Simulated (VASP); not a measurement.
Level of theory: PBE GGA, VASP's PBE PAW potentials (set 64) (plane waves; VASP).

VASP ran on this input.

### POSCAR
```
EuO
1
    0.0000000000     2.6199880000     2.5704350000
    2.5585420000     0.0000000000     2.5704350000
    2.5585420000     2.6199880000     0.0000000000
Eu O
1 1
Direct
  0.0000000000   0.0000000000   0.0000000000
  0.4812650000   0.5187350000   0.5187350000
```

File KPOINTS:
```
Automatic
0
gamma
 8 8 8
0 0 0
```

**INCAR**
```
LCHARG=.FALSE.
ENCUT=520   # plane-wave cut-off (eV)
ALGO=Normal
SYSTEM=EuO
PREC=Accurate
ISIF=2   # forces and stress, cell fixed
LMAXMIX=6   # l cut-off of mixed one-centre charges
NELM=100   # most electronic steps
LASPH=.TRUE.   # aspherical one-centre terms
GGA=PE
ISMEAR=0
LWAVE=.FALSE.
LREAL=.FALSE.
SIGMA=0.05
EDIFF=1E-6   # SCF stop (eV)
```

POTCAR, in this order: Eu_2 O (PBE.64 set). Program: vasp_std.

The resulting files:

File OSZICAR:
```
       N       E                     dE             d eps       ncg     rms          rms(c)
DAV:   1     0.977707815936E+02    0.97771E+02   -0.62769E+03  2178   0.120E+03
DAV:   2    -0.479670218031E+01   -0.10257E+03   -0.96805E+02  3239   0.328E+02
DAV:   3    -0.148621943971E+02   -0.10065E+02   -0.97122E+01  3247   0.100E+02
DAV:   4    -0.150338273275E+02   -0.17163E+00   -0.17134E+00  3405   0.114E+01
DAV:   5    -0.150347423911E+02   -0.91506E-03   -0.91477E-03  3087   0.736E-01    0.136E+01
DAV:   6    -0.132231379594E+02    0.18116E+01   -0.14058E+01  3313   0.287E+01    0.139E+01
DAV:   7    -0.130893274643E+02    0.13381E+00   -0.75013E-01  3266   0.771E+00    0.816E+00
DAV:   8    -0.130960120959E+02   -0.66846E-02   -0.86726E-02  3271   0.406E+00    0.643E-01
DAV:   9    -0.130956446004E+02    0.36750E-03   -0.30161E-03  2704   0.595E-01    0.108E-01
DAV:  10    -0.130961689902E+02   -0.52439E-03   -0.71172E-04  3175   0.306E-01    0.796E-02
DAV:  11    -0.130961995462E+02   -0.30556E-04   -0.78430E-05  3372   0.114E-01    0.276E-02
DAV:  12    -0.130962060446E+02   -0.64984E-05   -0.11984E-05  2396   0.321E-02    0.243E-03
DAV:  13    -0.130962061076E+02   -0.63053E-07   -0.28864E-07  1856   0.619E-03
   1 F= -.13096206E+02 E0= -.13096206E+02  d E =-.561677E-16
```

**OUTCAR**
```
------------------------ aborting loop because EDIFF is reached ----------------------------------------
  FORCE on cell =-STRESS in cart. coord.  units (eV):
  Direction    XX          YY          ZZ          XY          YZ          ZX
  --------------------------------------------------------------------------------------
  Total       -1.6789735     -2.3193552     -1.9582223      0.0000000      0.0000000      0.0000000
  in kB      -78.0595320   -107.8324257    -91.0424844      0.0000000      0.0000000      0.0000000
  external PRESSURE =     -92.3114807 kB  Pullay stress =       0.0000000 kB
  volume of cell :       34.46
      direct lattice vectors                 reciprocal lattice vectors
     0.000000000  2.619988000  2.570435000    -0.195423800  0.190840569  0.194519605
     2.558542000  0.000000000  2.570435000     0.195423800 -0.190840569  0.194519605
     2.558542000  2.619988000  0.000000000     0.195423800  0.190840569 -0.194519605
  FREE ENERGIE OF THE ION-ELECTRON SYSTEM (eV)
  ---------------------------------------------------
  free  energy   TOTEN  =       -13.0962061076 eV

  energy  without entropy=      -13.0962061076  energy(sigma->0) =      -13.09620611
```
(Selected blocks of OUTCAR.)

The 4f electrons are frozen in the core of the lanthanide potential, so 4f levels, which can set the real gap, and their magnetism are missing.

The compound is EuO in the rock salt structure. The cell was not relaxed at this level, atoms are displaced from their ideal sites.
